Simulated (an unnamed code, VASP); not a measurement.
# MoS2 in two plane-wave programs, part 2 of 3

Aim: how closely do two programs agree when they are given the same cell, functional and k mesh? Of the first pair: The structure shown is the start of the unnamed-code relaxation below; VASP solves that cell, so the two are compared at the walk's first step.

VASP 6.6.1 and the unnamed code.

So far: Set-up; the unnamed code: relaxation, PBEsol.

## 3. VASP: single point, PBEsol, start cell, pair 1

Level of this step: PBEsol, no spin polarisation; plane waves and PAW (Mo_sv, S) (VASP).

The same cell, functional, mesh and smearing now go to VASP, with its own data sets.

Lines of VASP's logs that name or quote its potential files are left out.

The input, INCAR:

```
SYSTEM = MoS2
PREC = Accurate
ENCUT = 400
EDIFF = 1E-06
NELM = 120
ISMEAR = 1
SIGMA = 0.2
LREAL = .FALSE.
ALGO = Normal
GGA = PS
NBANDS = 48
LASPH = .TRUE.
LORBIT = 11
LWAVE = .FALSE.
LCHARG = .FALSE.
ISIF = 2
LDIPOL = .TRUE.
IDIPOL = 3
DIPOL = 0.5 0.5 0.661
LVHAR = .TRUE.
GGA_COMPAT = .FALSE.
EFERMI = MIDGAP
NELMDL = -8
KPAR = 2
```

The input, POSCAR:

```
MoS2
1.0
    0.0000000000     -5.3914330000      0.0000000000
   -4.6691180000     -2.6957170000      0.0000000000
    0.0000000000      0.0000000000    -29.5040000000
Mo S
3 6
Direct
    0.2867168112      0.3625768293      0.6610629067
    0.0173729186      0.9533834870      0.6610629067
    0.6959100847      0.6840396837      0.6610629067
    0.3446479341      0.6624503814      0.6066420146
    0.9957836066      0.3262350620      0.6066420146
    0.6595681668      0.0113147708      0.6066420146
    0.6666666310      0.3333334047      0.7120060670
    0.3333332715      0.0000000000      0.7148387337
    0.9999999120      0.6666665953      0.7196067652
```

The input, KPOINTS:

```
Automatic mesh
0
Gamma
9 9 1
0 0 0
```

Potentials, in the order of the species: Mo_sv and S (PBE family, release 64).

Started as:

```
$ mpirun -np 2 vasp_std
```

Numbers of over 12 decimals in the logs are rounded to 6 here.

Log:

```text
[banner, memory and clock lines left out]
running    2 mpi-ranks, on    1 nodes
 distrk:  each k-point on    1 cores,    2 groups
 distr:  one band on    1 cores,    1 groups

 POSCAR found type information on POSCAR MoS
 POSCAR found :  2 types and       9 ions
|                                                                             |
|               ----> ADVICE to this user running VASP <----                  |
|                                                                             |
|     You enforced a specific xc type in the INCAR file but a different       |
|     [... a line on the potential file left out ...]
|     I HOPE YOU KNOW WHAT YOU ARE DOING!                                     |
|                                                                             |

 LDA part: xc-table for (Slater+PW92), standard interpolation
 POSCAR, INCAR and KPOINTS ok, starting setup
 FFT: planning ... GRIDC
 FFT: planning ... GRID_SOFT
 FFT: planning ... GRID
 WAVECAR not read
 entering main loop
       N       E                     dE             d eps       ncg     rms          rms(c)
DAV:   1     0.578517493184E+03    0.57852E+03   -0.33968E+04  1920   0.102E+03
DAV:   2    -0.419025098191E+01   -0.58271E+03   -0.56830E+03  2016   0.255E+02
DAV:   3    -0.703900808425E+02   -0.66200E+02   -0.65351E+02  1680   0.818E+01
DAV:   4    -0.723915083219E+02   -0.20014E+01   -0.19771E+01  1848   0.150E+01
DAV:   5    -0.724559958680E+02   -0.64488E-01   -0.64291E-01  1880   0.249E+00
DAV:   6    -0.724610791946E+02   -0.50833E-02   -0.18793E-02  1880   0.423E-01
DAV:   7    -0.724611744808E+02   -0.95286E-04   -0.95253E-04  2024   0.823E-02
DAV:   8    -0.724611771883E+02   -0.27075E-05   -0.27041E-05  1608   0.114E-02    0.440E+01
DAV:   9    -0.692387052693E+02    0.32225E+01   -0.25421E+01  1576   0.240E+01    0.162E+01
DAV:  10    -0.689501702189E+02    0.28854E+00   -0.14509E+01  1600   0.179E+01    0.110E+01
DAV:  11    -0.679110008849E+02    0.10392E+01   -0.33752E+00  1664   0.922E+00    0.410E+00
DAV:  12    -0.679516846478E+02   -0.40684E-01   -0.50941E-01  2008   0.272E+00    0.220E+00
DAV:  13    -0.679120431833E+02    0.39641E-01   -0.14839E-01  1632   0.191E+00    0.646E-01
DAV:  14    -0.679098348992E+02    0.22083E-02   -0.12285E-02  1760   0.471E-01    0.460E-01
[...]
DAV:  24    -0.679105048120E+02   -0.51318E-04   -0.21674E-06  1304   0.364E-03    0.379E-03
DAV:  25    -0.679105249797E+02   -0.20168E-04   -0.27607E-07  1104   0.177E-03    0.238E-03
DAV:  26    -0.679105489677E+02   -0.23988E-04   -0.62154E-07  1176   0.168E-03    0.970E-04
DAV:  27    -0.679105566247E+02   -0.76570E-05   -0.10330E-07  1064   0.898E-04    0.373E-04
DAV:  28    -0.679105673996E+02   -0.10775E-04   -0.40922E-07  1144   0.117E-03    0.764E-04
DAV:  29    -0.679105686892E+02   -0.12896E-05   -0.27855E-08  1072   0.509E-04    0.621E-04
DAV:  30    -0.679105712579E+02   -0.25687E-05   -0.52831E-08  1032   0.534E-04    0.234E-04
DAV:  31    -0.679105714876E+02   -0.22971E-06   -0.12543E-08   920   0.319E-04
   1 F= -.67910571E+02 E0= -.67915628E+02  d E =0.151700E-01
```

Hardware: 2 MPI ranks of Intel Xeon Platinum 8488C (Sapphire Rapids), shared host.

OUTCAR, selected parts (step 3):

```text
ion  position               nearest neighbor table
   1  0.287  0.363  0.661-   5 2.32   9 2.35   4 2.41   8 2.43   7 2.48   6 2.53   2 2.76   3 2.76
                             3 3.19   2 3.19   2 3.42   3 3.42
   2  0.017  0.953  0.661-   4 2.32   9 2.35   6 2.41   8 2.43   7 2.48   5 2.53   1 2.76   3 2.76
                             3 3.19   1 3.19   1 3.42   3 3.42
   3  0.696  0.684  0.661-   6 2.32   9 2.35   5 2.41   8 2.43   7 2.48   4 2.53   2 2.76   1 2.76
                             1 3.19   2 3.19   1 3.42   2 3.42
   4  0.345  0.662  0.607-   2 2.32   1 2.41   3 2.53
   5  0.996  0.326  0.607-   1 2.32   3 2.41   2 2.53
   6  0.660  0.011  0.607-   3 2.32   2 2.41   1 2.53
   7  0.667  0.333  0.712-   3 2.48   2 2.48   1 2.48
   8  0.333  0.000  0.715-   3 2.43   1 2.43   2 2.43
   9  1.000  0.667  0.720-   3 2.35   1 2.35   2 2.35

  LATTYP: Found a hexagonal cell.
 ALAT       =     5.3914333013
 C/A-ratio  =     5.4723852362

 Subroutine GETGRP returns: Found  3 space group operations
 (whereof  1 operations were pure point group operations)

The static configuration has the point symmetry C_1 .
 The point group associated with its full space group is C_3 .

 Found     15 irreducible k-points:

   k-points           NKPTS =     15   k-points in BZ     NKDIM =     15   number of bands    NBANDS=     48

   dimension x,y,z NGX =    36 NGY =   36 NGZ =  192
   dimension x,y,z NGXF=    72 NGYF=   72 NGZF=  384

   ENCUT  =  400.0 eV  29.40 Ry    5.42 a.u.   8.79  8.79 48.11*2*pi/ulx,y,z

   NELECT =      78.0000    total number of electrons

 k-points in reciprocal lattice and weights: Automatic mesh
   0.00000000  0.00000000  0.00000000       0.012
   0.11111111  0.00000000  0.00000000       0.074
   0.22222222  0.00000000  0.00000000       0.074
   0.33333333  0.00000000  0.00000000       0.074
   0.44444444  0.00000000  0.00000000       0.074
   0.22222222  0.11111111  0.00000000       0.074
   0.33333333  0.11111111  0.00000000       0.074
   0.22222222 -0.11111111  0.00000000       0.074
   0.44444444  0.11111111  0.00000000       0.074
[...]
0.33333333 -0.22222222  0.00000000       0.074
  -0.33333333  0.33333333  0.00000000       0.025

 dipolmoment           0.000000      0.000000     -0.029142 electrons x Angstroem

 average (electrostatic) potential at core
       1 -84.4406       2 -84.4406       3 -84.4406       4 -94.4818       5 -94.4817
       6 -94.4818       7 -93.7899       8 -94.3117       9 -94.5569

 E-fermi :  -2.4667

 k-point     1 :       0.0000    0.0000    0.0000
  band No.  band energies     occupation
    ...
     36      -3.2267      2.00000
     37      -3.2267      2.00000
     38      -2.5748      1.78289
     39      -2.5747      1.78289
     40      -2.4930      1.22080
     41      -1.8902     -0.00035
     42      -1.8902     -0.00035
     43      -1.2673     -0.00000
     44      -0.5922     -0.00000
     45      -0.5922     -0.00000
    ...

 k-point     2 :       0.1111    0.0000    0.0000
  band No.  band energies     occupation
    ...
     35      -3.9565      2.00000
     36      -3.4301      2.00000
     37      -3.3872      2.00000
     38      -2.9174      2.00648
     39      -2.6380      2.00629
     40      -2.3579      0.21338
     41      -1.8577     -0.00014
     42      -1.7470     -0.00000
     43      -1.0720     -0.00000
     44      -0.5196     -0.00000
    ...

 k-point     3 :       0.2222    0.0000    0.0000
  band No.  band energies     occupation
    ...
     35      -4.2436      2.00000
     36      -3.7986      2.00000
     37      -3.6605      2.00000
     38      -3.2619      2.00000
     39      -2.7633      2.05680
     40      -2.3036      0.01231
     41      -1.7593     -0.00001
     42      -1.5438     -0.00000
     43      -0.7696     -0.00000
     44      -0.3696     -0.00000
    ...

  Total        4.7969339      4.7969337     -3.5369806      0.0000005     -0.0000000      0.0000000
  in kB       10.3479507     10.3479504     -7.6299782      0.0000011     -0.0000000      0.0000000
  external PRESSURE =       4.3553076 kB  Pullay stress =       0.0000000 kB

  energy-cutoff  :      400.00
  volume of cell :      742.71
      direct lattice vectors                 reciprocal lattice vectors
     0.000000000 -5.391433000  0.000000000     0.107086626 -0.185479445  0.000000000
    -4.669118000 -2.695717000  0.000000000    -0.214173212  0.000000000  0.000000000
     0.000000000  0.000000000-29.504000000     0.000000000  0.000000000 -0.033893709

 POSITION                                       TOTAL-FORCE (eV/Angst)
 -----------------------------------------------------------------------------------
     -1.69291     -2.52322    -19.50400         0.828564     -0.076535     -0.213960
     -4.45146     -2.66372    -19.50400        -0.480563     -0.679290     -0.213960
     -3.19386     -5.59593    -19.50400        -0.348000      0.755825     -0.213960
     -3.09306     -3.64393    -17.89837         0.160650      0.067189     -0.231863
     -1.52323     -6.24814    -17.89837        -0.138512      0.105532     -0.231863
     -0.05283     -3.58652    -17.89837        -0.022137     -0.172721     -0.231863
     -1.55637     -4.49286    -21.00703         0.000000     -0.000000      0.795048
      0.00000     -1.79714    -21.09060         0.000000      0.000000      0.345114
     -3.11275     -7.18858    -21.23128         0.000000     -0.000000      0.197307
 -----------------------------------------------------------------------------------
    total drift:                                0.001864      0.000307      0.000169

  FREE ENERGIE OF THE ION-ELECTRON SYSTEM (eV)
  ---------------------------------------------------
  free  energy   TOTEN  =       -67.9105714876 eV

  energy  without entropy=      -67.9257414468  energy(sigma->0) =      -67.91562814

 vacuum level on the upper side and lower side of the slab         2.841         2.632

 total charge
# of ion       s       p       d       tot
------------------------------------------
    1        2.311   6.236   3.982  12.530
    2        2.311   6.236   3.982  12.530
    3        2.311   6.236   3.982  12.530
    4        1.362   2.314   0.000   3.676
    5        1.362   2.314   0.000   3.676
    6        1.362   2.314   0.000   3.676
    7        1.354   2.336   0.000   3.690
    8        1.362   2.311   0.000   3.672
    9        1.367   2.302   0.000   3.669
--------------------------------------------------
tot         15.102  32.598  11.947  59.647

[... 3 further parts left out ...]
```

This run has no spin polarisation, so a moment on Mo, if there is one, isn't seen. Methfessel-Paxton smearing is not meant for a cell with a gap.

## 4. Differences

Known differences besides the potentials themselves: the unnamed code cuts the interaction across the vacuum, VASP repeats the sheet with a dipole correction (LDIPOL); the cutoff is 420 eV in the unnamed code and 400 eV in VASP; the unnamed code makes its cores anew for this functional, VASP keeps those of its PBE data sets. Total energies have different zeros and are not compared.

Forces (eV/Å; atoms numbered as in POSCAR):

```csv
atom,"unnamed code x, y, z","VASP x, y, z"
Mo1,"0.823, -0.071, -0.216","0.829, -0.077, -0.214"
Mo2,"-0.473, -0.677, -0.216","-0.481, -0.679, -0.214"
Mo3,"-0.350, 0.748, -0.216","-0.348, 0.756, -0.214"
S4,"0.162, 0.063, -0.237","0.161, 0.067, -0.232"
S5,"-0.136, 0.109, -0.237","-0.139, 0.106, -0.232"
S6,"-0.026, -0.172, -0.237","-0.022, -0.173, -0.232"
S7,"0.000, 0.000, 0.803","0.000, 0.000, 0.795"
S8,"0.000, 0.000, 0.352","0.000, 0.000, 0.345"
S9,"0.000, 0.000, 0.202","0.000, 0.000, 0.197"
```

The forces differ by 4.2 meV/Å r.m.s., which is 1.2 % of the r.m.s. force of 0.347 eV/Å (both taken over all components). Where the cell holds vacuum, a pressure given here is an average over it and none of the material.

## 5. The unnamed code: relaxation, PBEsol

This run makes the geometry at which the two programs are then compared.

The structure compared here is the end of the unnamed-code relaxation.

This is the run of step 2 again, met here at its other cell.

## 6. VASP: single point, PBEsol, relaxed cell, pair 2

The same cell, functional, mesh and smearing now go to VASP, with its own data sets.

INCAR is that of step 3.

The input, POSCAR:

```
MoS2
1.0
    0.0000000001     -5.5361625348      0.0000000000
   -4.7944573946     -2.7680812675      0.0000000000
    0.0000000000      0.0000000000    -29.5040000000
Mo S
3 6
Direct
    0.2808653922      0.3333365894      0.6619558891
    0.0524646851      0.9475320589      0.6619558891
    0.6666699227      0.7191313517      0.6619558891
    0.3518949784      0.6481034131      0.6088276905
    0.9814367464      0.3333349418      0.6088276905
    0.6666682752      0.0185616450      0.6088276905
    0.6666666667      0.3333333333      0.7020442524
    0.3333333333      0.0000000000      0.7175853776
    0.0000000000      0.6666666667      0.7175859413
```

KPOINTS is that of step 3.

Started as:

```
$ mpirun -np 2 vasp_std
```

Log:

```text
[banner, memory and clock lines left out]
running    2 mpi-ranks, on    1 nodes
[...]
[... a notice as in an earlier step ...]

 LDA part: xc-table for (Slater+PW92), standard interpolation
 POSCAR, INCAR and KPOINTS ok, starting setup
[...]
entering main loop
       N       E                     dE             d eps       ncg     rms          rms(c)
DAV:   1     0.577931423230E+03    0.57793E+03   -0.33467E+04  1536   0.100E+03
DAV:   2    -0.176367561428E+01   -0.57970E+03   -0.56573E+03  1608   0.252E+02
DAV:   3    -0.708043012267E+02   -0.69041E+02   -0.68257E+02  1360   0.824E+01
DAV:   4    -0.728163932058E+02   -0.20121E+01   -0.19908E+01  1472   0.151E+01
[...]
DAV:  28    -0.684859574381E+02   -0.33480E-05   -0.89440E-08   840   0.740E-04    0.547E-04
DAV:  29    -0.684859585438E+02   -0.11057E-05   -0.42015E-08   768   0.537E-04    0.375E-04
DAV:  30    -0.684859592898E+02   -0.74591E-06   -0.24517E-08   768   0.325E-04
   1 F= -.68485959E+02 E0= -.68490967E+02  d E =0.150233E-01
```

Parts of OUTCAR (step 6):

```text
  Total       -0.2770180     -0.2770180     -0.1838543     -0.0000000      0.0000000     -0.0000000
  in kB       -0.5667472     -0.5667472     -0.3761448     -0.0000000      0.0000000     -0.0000000
  external PRESSURE =      -0.5032131 kB  Pullay stress =       0.0000000 kB

 POSITION                                       TOTAL-FORCE (eV/Angst)
 -----------------------------------------------------------------------------------
     -1.59817     -2.47762    -19.53035        -0.000000      0.004981      0.004709
     -4.54290     -2.91330    -19.53035         0.004314     -0.002491      0.004709
     -3.44784     -5.68141    -19.53035        -0.004314     -0.002491      0.004709
     -3.10730     -3.74215    -17.96285         0.003044     -0.001757      0.014228
     -1.59816     -6.35609    -17.96285        -0.000000      0.003514      0.014228
     -0.08899     -3.74216    -17.96285        -0.003044     -0.001757      0.014228
     -1.59815     -4.61347    -20.71311        -0.000000      0.000000     -0.028314
      0.00000     -1.84539    -21.17164        -0.000000      0.000000     -0.014248
     -3.19630     -1.84539    -21.17166        -0.000000      0.000000     -0.014248
 -----------------------------------------------------------------------------------
    total drift:                                0.018183      0.077350     -0.000217

  FREE ENERGIE OF THE ION-ELECTRON SYSTEM (eV)
  ---------------------------------------------------
  free  energy   TOTEN  =       -68.4859592898 eV

  energy  without entropy=      -68.5009825637  energy(sigma->0) =      -68.49096705

[... 3 further parts left out ...]
[key lines of the parts left out:]
E-fermi :  -3.1805
```

The run ends at a pressure of -0.05 GPa, with forces up to 0.028 eV/Å.

## 7. Differences

Both answers:

```csv
quantity,unnamed code,VASP,difference
gap on the k mesh (eV),0.833,0.830,+0.004
```

The largest component of a force difference here is 28 meV/Å. A gap on the mesh is an upper bound, since the band edges may lie between its points. Where the cell holds vacuum, a pressure given here is an average over it and none of the material.

[end of part 2 of 3]

[Lines on the potential files, build, host, timing and source positions are cut from VASP's logs without a mark.]

[Logs are printed without paths, hosts, clocks, repeated set-up lines and the standing remarks that a program may print on its own settings, such as how far it seeks lower states.]

[Hosts, paths, dates, database ids (printed as entryN), source tags and the programs' standing remarks are cut or masked in the printed files.]

[VASP runs that did not converge can be left out without a line of their own.]
